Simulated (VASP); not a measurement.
These are PBEsol GGA, VASP's PBE PAW potentials (set 64) (plane waves; VASP) values and carry that method's errors.

Input for VASP

File KPOINTS:
```
K-points
0
Gamma
 9 9 9
0 0 0
```

**POSCAR**
```
Yb
1
    0.0000000000     2.6652181825     2.6652181825
    2.6652181825     0.0000000000     2.6652181825
    2.6652181825     2.6652181825     0.0000000000
Yb
1
Direct
  0.0000000000   1.0000000000   0.0000000000
```

**INCAR**
```
LCHARG=.False.
GGA=PS
ISMEAR=0   # Gaussian
LWAVE=.False.
SYSTEM=Yb
ISIF=2   # forces and stress, cell fixed
ENCUT=520
LREAL=.False.   # projection in real space or not
LMAXMIX=6   # l cut-off of mixed one-centre charges
PREC=Accurate
ALGO=Normal   # blocked Davidson
EDIFF=1E-7
LASPH=.True.   # aspherical one-centre terms
NELM=100
SIGMA=0.05   # width (eV)
```

POTCAR, in this order: Yb_2 (PBE.64 set). Program: vasp_std.

Output of the run:

### OSZICAR
```
       N       E                     dE             d eps       ncg     rms          rms(c)
DAV:   1     0.245623499140E+01    0.24562E+01   -0.44662E+03   576   0.869E+02
DAV:   2    -0.170442513831E+01   -0.41607E+01   -0.41212E+01   688   0.493E+01
DAV:   3    -0.173297178137E+01   -0.28547E-01   -0.28547E-01   792   0.455E+00
DAV:   4    -0.173302585767E+01   -0.54076E-04   -0.54076E-04   768   0.172E-01
DAV:   5    -0.173302600978E+01   -0.15211E-06   -0.15208E-06   776   0.549E-03    0.812E+00
DAV:   6    -0.174123568533E+01   -0.82097E-02   -0.82269E-04   680   0.278E-01    0.487E+00
DAV:   7    -0.174620231676E+01   -0.49666E-02   -0.19053E-03   672   0.433E-01    0.362E-02
DAV:   8    -0.174618966896E+01    0.12648E-04   -0.40685E-05   624   0.642E-02    0.168E-02
DAV:   9    -0.174618937657E+01    0.29238E-06   -0.73447E-06   760   0.255E-02    0.303E-03
DAV:  10    -0.174618885799E+01    0.51859E-06   -0.15329E-06   600   0.988E-03    0.379E-03
DAV:  11    -0.174618889667E+01   -0.38687E-07   -0.12183E-07   512   0.295E-03
   1 F= -.17461889E+01 E0= -.17461851E+01  d E =-.749880E-05
```

File OUTCAR:
```
------------------------ aborting loop because EDIFF is reached ----------------------------------------
  FORCE on cell =-STRESS in cart. coord.  units (eV):
  Direction    XX          YY          ZZ          XY          YZ          ZX
  --------------------------------------------------------------------------------------
  Total       -0.0754396     -0.0754396     -0.0754396      0.0000000     -0.0000000      0.0000000
  in kB       -3.1921392     -3.1921392     -3.1921392      0.0000000     -0.0000000      0.0000000
  external PRESSURE =      -3.1921392 kB  Pullay stress =       0.0000000 kB
  volume of cell :       37.86
      direct lattice vectors                 reciprocal lattice vectors
     0.000000000  2.665218182  2.665218182    -0.187601902  0.187601902  0.187601902
     2.665218182  0.000000000  2.665218182     0.187601902 -0.187601902  0.187601902
     2.665218182  2.665218182  0.000000000     0.187601902  0.187601902 -0.187601902
 POSITION                                       TOTAL-FORCE (eV/Angst)
 -----------------------------------------------------------------------------------
      0.00000      0.00000      0.00000         0.000000      0.000000      0.000000
 -----------------------------------------------------------------------------------
    total drift:                               -0.000000     -0.000000     -0.000000
  FREE ENERGIE OF THE ION-ELECTRON SYSTEM (eV)
  ---------------------------------------------------
  free  energy   TOTEN  =        -1.7461888967 eV

  energy  without entropy=       -1.7461813979  energy(sigma->0) =       -1.74618515
```
(Selected blocks of OUTCAR.)

The 4f electrons are frozen in the core of this potential for divalent Yb, so the 4f levels are missing from the bands. The filled 4f shell of divalent Yb carries no moment.

The crystal is elemental Yb in the fcc structure. This cell is one point of a volume scan, at 1.03 of the reference volume.
